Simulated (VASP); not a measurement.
A convergence study with VASP on Nb (bcc): one setting is varied, all else stays as given below, so the limit is that of these other settings.

```xyz
1
Lattice="-1.6500 1.6500 1.6500 1.6500 -1.6500 1.6500 1.6500 1.6500 -1.6500" Properties=species:S:1:pos:R:3 pbc="T T T"
Nb     0.0000     0.0000     0.0000
```

Level of theory: LDA (Ceperley-Alder, Perdew-Zunger), VASP's LDA PAW potentials (set 64) (plane waves; VASP). The tightest run used: 550 eV cut-off, 21×21×21 Monkhorst-Pack mesh, first-order Methfessel-Paxton smearing of 0.10 eV, potentials Nb_sv.

Problem. The settings run are 1×1×1 mesh; 2×2×2 mesh; 3×3×3 mesh; 4×4×4 mesh; 5×5×5 mesh; 6×6×6 mesh; 7×7×7 mesh; 8×8×8 mesh; 9×9×9 mesh; 10×10×10 mesh; 11×11×11 mesh; 12×12×12 mesh; 13×13×13 mesh; 14×14×14 mesh; 15×15×15 mesh; 16×16×16 mesh; 17×17×17 mesh; 18×18×18 mesh; 19×19×19 mesh; 20×20×20 mesh; 21×21×21 mesh. From which on does the energy per atom stay within 0.01 eV/atom of the tightest run?

Solution. From 13×13×13 mesh on: it is off by 0.0095 there and by no more than 0.01 in any finer run, while 12×12×12 mesh is off by 0.0101.
| setting | E (eV/atom) | pressure (GPa) | irreducible k-points | difference judged (eV/atom) |
|---|---|---|---|---|
| 1×1×1 mesh | -9.9195 | 114.30 | 1 | 1.3121 |
| 2×2×2 mesh | -8.8269 | 25.85 | 2 | 2.4047 |
| 3×3×3 mesh | -11.3254 | -11.07 | 4 | 0.0938 |
| 4×4×4 mesh | -11.3524 | -10.82 | 6 | 0.1208 |
| 5×5×5 mesh | -11.1844 | -10.04 | 10 | 0.0472 |
| 6×6×6 mesh | -11.2604 | -7.07 | 14 | 0.0288 |
| 7×7×7 mesh | -11.2038 | -8.25 | 20 | 0.0278 |
| 8×8×8 mesh | -11.2055 | -9.32 | 26 | 0.0261 |
| 9×9×9 mesh | -11.2420 | -8.99 | 35 | 0.0104 |
| 10×10×10 mesh | -11.2516 | -8.25 | 44 | 0.0199 |
| 11×11×11 mesh | -11.2217 | -7.72 | 56 | 0.0099 |
| 12×12×12 mesh | -11.2215 | -8.55 | 68 | 0.0101 |
| 13×13×13 mesh | -11.2411 | -9.10 | 84 | 0.0095 |
| 14×14×14 mesh | -11.2373 | -8.76 | 100 | 0.0057 |
| 15×15×15 mesh | -11.2308 | -8.23 | 120 | 0.0008 |
| 16×16×16 mesh | -11.2312 | -8.53 | 140 | 0.0004 |
| 17×17×17 mesh | -11.2330 | -8.84 | 165 | 0.0014 |
| 18×18×18 mesh | -11.2333 | -8.74 | 190 | 0.0017 |
| 19×19×19 mesh | -11.2347 | -8.55 | 220 | 0.0031 |
| 20×20×20 mesh | -11.2329 | -8.44 | 250 | 0.0013 |
| 21×21×21 mesh | -11.2316 | -8.52 | 286 | 0.0000 |

The compound is Nb in the bcc structure. The cell was not relaxed at this level.
